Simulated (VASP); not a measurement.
These are PBE GGA, VASP's PBE PAW potentials (set 64) (plane waves; VASP 6.6.1) values and carry that method's errors.

VASP input:

**KPOINTS**
```
Automatic mesh
0
Gamma
7 7 1
0.5 0.5 0.5
```

File POSCAR:
```
CdI2
1
    4.2489710000     0.0000000000     0.0000000000
   -2.1244860000     3.6797170000     0.0000000000
    0.0000000000     0.0000000000    42.9628620000
Cd I
6 12
Direct
  0.3333330000   0.6666670000   0.2500000000
  0.6666670000   0.3333330000   0.7500000000
  0.0000000000   0.0000000000   0.4167000000
  0.0000000000   0.0000000000   0.5833000000
  0.0000000000   0.0000000000   0.0834000000
  0.0000000000   0.0000000000   0.9166000000
  0.6666670000   0.3333330000   0.3771000000
  0.3333330000   0.6666670000   0.6229000000
  0.3333330000   0.6666670000   0.1231000000
  0.6666670000   0.3333330000   0.8769000000
  0.3333330000   0.6666670000   0.9564000000
  0.6666670000   0.3333330000   0.0436000000
  0.6666670000   0.3333330000   0.5437000000
  0.3333330000   0.6666670000   0.4563000000
  0.3333330000   0.6666670000   0.7897000000
  0.6666670000   0.3333330000   0.2103000000
  0.0000000000   0.0000000000   0.7104000000
  0.0000000000   0.0000000000   0.2896000000
```

**INCAR**
```
ALGO  =  Normal
EDIFF  =  1E-6
ENCUT  =  300
GGA  =  PE
ISIF  =  2
ISMEAR  =  0
LASPH  =  .True.
LCHARG  =  .False.
LMAXMIX  =  4
LREAL  =  Auto
LWAVE  =  .False.
NELM  =  100
PREC  =  Accurate
SIGMA  =  0.05
SYSTEM  =  CdI2
```

POTCAR, in this order: Cd I (PBE.64 set). Program: vasp_std.

The resulting files:

### OSZICAR
```
       N       E                     dE             d eps       ncg     rms          rms(c)
DAV:   1     0.825453068985E+03    0.82545E+03   -0.49744E+04  3048   0.924E+02
DAV:   2     0.238886523590E+02   -0.80156E+03   -0.78058E+03  3609   0.247E+02
DAV:   3    -0.337225940774E+02   -0.57611E+02   -0.57249E+02  3304   0.661E+01
DAV:   4    -0.350596412410E+02   -0.13370E+01   -0.13355E+01  3627   0.101E+01
DAV:   5    -0.350774893919E+02   -0.17848E-01   -0.17844E-01  3395   0.132E+00    0.168E+01
DAV:   6    -0.332156002535E+02    0.18619E+01   -0.36873E+00  3096   0.917E+00    0.142E+01
DAV:   7    -0.331891058727E+02    0.26494E-01   -0.30299E+00  3152   0.511E+00    0.191E+00
DAV:   8    -0.330541182015E+02    0.13499E+00   -0.66868E-01  3101   0.368E+00    0.232E+00
DAV:   9    -0.330545016486E+02   -0.38345E-03   -0.40758E-02  3384   0.561E-01    0.129E+00
DAV:  10    -0.330535403109E+02    0.96134E-03   -0.50721E-03  3301   0.243E-01    0.482E-01
DAV:  11    -0.330528234982E+02    0.71681E-03   -0.16484E-03  3176   0.152E-01    0.191E-01
DAV:  12    -0.330528279193E+02   -0.44210E-05   -0.55136E-04  3347   0.696E-02    0.434E-02
DAV:  13    -0.330528313996E+02   -0.34804E-05   -0.17421E-05  3328   0.147E-02    0.380E-02
DAV:  14    -0.330528313370E+02    0.62670E-07   -0.62158E-06  3104   0.126E-02
   1 F= -.33052831E+02 E0= -.33052831E+02  d E =-.117183E-11
```

OUTCAR:
```
------------------------ aborting loop because EDIFF is reached ----------------------------------------
  FORCE on cell =-STRESS in cart. coord.  units (eV):
  Direction    XX          YY          ZZ          XY          YZ          ZX
  --------------------------------------------------------------------------------------
  Total        7.2854289      7.2854295      6.5369678     -0.0000010     -0.0000000      0.0000000
  in kB       17.3769805     17.3769821     15.5917743     -0.0000024     -0.0000000      0.0000000
  external PRESSURE =      16.7819123 kB  Pullay stress =       0.0000000 kB
  volume of cell :      671.72
      direct lattice vectors                 reciprocal lattice vectors
     4.248971000  0.000000000  0.000000000     0.235351100  0.135880047  0.000000000
    -2.124486000  3.679717000  0.000000000     0.000000000  0.271760029  0.000000000
     0.000000000  0.000000000 42.962862000     0.000000000  0.000000000  0.023275917
  FREE ENERGIE OF THE ION-ELECTRON SYSTEM (eV)
  ---------------------------------------------------
  free  energy   TOTEN  =       -33.0528313370 eV

  energy  without entropy=      -33.0528313370  energy(sigma->0) =      -33.05283134
```
(Selected blocks of OUTCAR.)

### OUTCAR
```
 val. band max:        1.6287038055   @ k =  -0.0714   0.0714   0.5000

 cond. band min:       3.9804054627   @ k =   0.5000   0.5000   0.5000


 Fermi energy:         1.8563575573

 k-point     1 :       0.0714    0.0714    0.5000
  band No.  band energies     occupation
      1     -10.3594      2.00000
      2     -10.3448      2.00000
      3     -10.3152      2.00000
      4     -10.3124      2.00000
      5     -10.2771      2.00000
      6     -10.2602      2.00000
      7      -9.8950      2.00000
      8      -9.8847      2.00000
      9      -9.8358      2.00000
     10      -9.8345      2.00000
     11      -9.7947      2.00000
     12      -9.7807      2.00000
     13      -5.9231      2.00000
     14      -5.9230      2.00000
     15      -5.9142      2.00000
     16      -5.9142      2.00000
     17      -5.9029      2.00000
     18      -5.9000      2.00000
     19      -5.8992      2.00000
     20      -5.8991      2.00000
     21      -5.8925      2.00000
     22      -5.8924      2.00000
     23      -5.8792      2.00000
     24      -5.8763      2.00000
     25      -5.7952      2.00000
     26      -5.7924      2.00000
     27      -5.7853      2.00000
     28      -5.7853      2.00000
     29      -5.7729      2.00000
     30      -5.7702      2.00000
     31      -5.7342      2.00000
     32      -5.7339      2.00000
     33      -5.7284      2.00000
     34      -5.7284      2.00000
     35      -5.7262      2.00000
     36      -5.7262      2.00000
     37      -5.7205      2.00000
     38      -5.7205      2.00000
     39      -5.7130      2.00000
     40      -5.7128      2.00000
     41      -5.7073      2.00000
     42      -5.7073      2.00000
     43      -1.8918      2.00000
     44      -1.8825      2.00000
     45      -1.7245      2.00000
     46      -1.7229      2.00000
     47      -1.5278      2.00000
     48      -1.5166      2.00000
     49       0.3322      2.00000
     50       0.3354      2.00000
     51       0.5500      2.00000
...
```

At this cut-off the stress carries a Pulay error, which pulls relaxed volumes low. Unless said otherwise, spin-orbit coupling is left out, though it shifts the bands of the heavy elements here.

The structure comes from a computed database's CdI2 entry; how it stands against other phases isn't given here. The cell was not relaxed at this level.
